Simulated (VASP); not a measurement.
A convergence study with VASP on Pt (fcc): one setting is varied, all else stays as given below, so the limit is that of these other settings. Each run relaxes cell and ions from the cell shown.

```xyz
1
Lattice="0.0000 1.9600 1.9600 1.9600 0.0000 1.9600 1.9600 1.9600 0.0000" Properties=species:S:1:pos:R:3 pbc="T T T"
Pt     0.0000     0.0000     0.0000
```

The numbers are results of PBEsol GGA, VASP's PBE PAW potentials (set 64) (plane waves; VASP 6.6.1), not measurements. The tightest run used: 550 eV cut-off, 21×21×21 Γ-centred mesh, first-order Methfessel-Paxton smearing of 0.10 eV, potentials Pt.

Question: The settings run are 2×2×2 mesh; 3×3×3 mesh; 4×4×4 mesh; 5×5×5 mesh; 6×6×6 mesh; 7×7×7 mesh; 8×8×8 mesh; 9×9×9 mesh; 10×10×10 mesh; 11×11×11 mesh; 12×12×12 mesh; 13×13×13 mesh; 15×15×15 mesh; 16×16×16 mesh; 17×17×17 mesh; 18×18×18 mesh; 19×19×19 mesh; 20×20×20 mesh; 21×21×21 mesh. From which on does the relaxed volume stay within 0.02 Å³/atom of the tightest run?

Answer: From 9×9×9 mesh on: it is off by 0.019 there and by no more than 0.02 in any finer run, while 8×8×8 mesh is off by 0.031.
```
setting        relaxed volume (Å³/atom)  E (eV/atom)  irreducible k-points  difference judged (Å³/atom)
-------------  ------------------------  -----------  --------------------  ---------------------------
2×2×2 mesh                       19.659      -2.9137                     3                        4.650
3×3×3 mesh                       15.479      -6.3347                     4                        0.470
4×4×4 mesh                       14.932      -7.0730                     8                        0.077
5×5×5 mesh                       15.274      -6.6519                    10                        0.265
6×6×6 mesh                       14.877      -7.0775                    16                        0.132
7×7×7 mesh                       15.102      -6.9210                    20                        0.093
8×8×8 mesh                       14.978      -6.9518                    29                        0.031
9×9×9 mesh                       14.990      -6.9942                    35                        0.019
10×10×10 mesh                    15.017      -6.9496                    47                        0.008
11×11×11 mesh                    14.995      -6.9703                    56                        0.014
12×12×12 mesh                    15.025      -6.9641                    72                        0.016
13×13×13 mesh                    15.006      -6.9546                    84                        0.002
15×15×15 mesh                    15.015      -6.9631                   120                        0.006
16×16×16 mesh                    15.008      -6.9616                   145                        0.001
17×17×17 mesh                    15.010      -6.9657                   165                        0.001
18×18×18 mesh                    15.010      -6.9599                   195                        0.001
19×19×19 mesh                    15.009      -6.9637                   220                        0.000
20×20×20 mesh                    15.011      -6.9649                   256                        0.002
21×21×21 mesh                    15.009      -6.9618                   286                        0.000
```

The compound is Pt in the fcc structure.
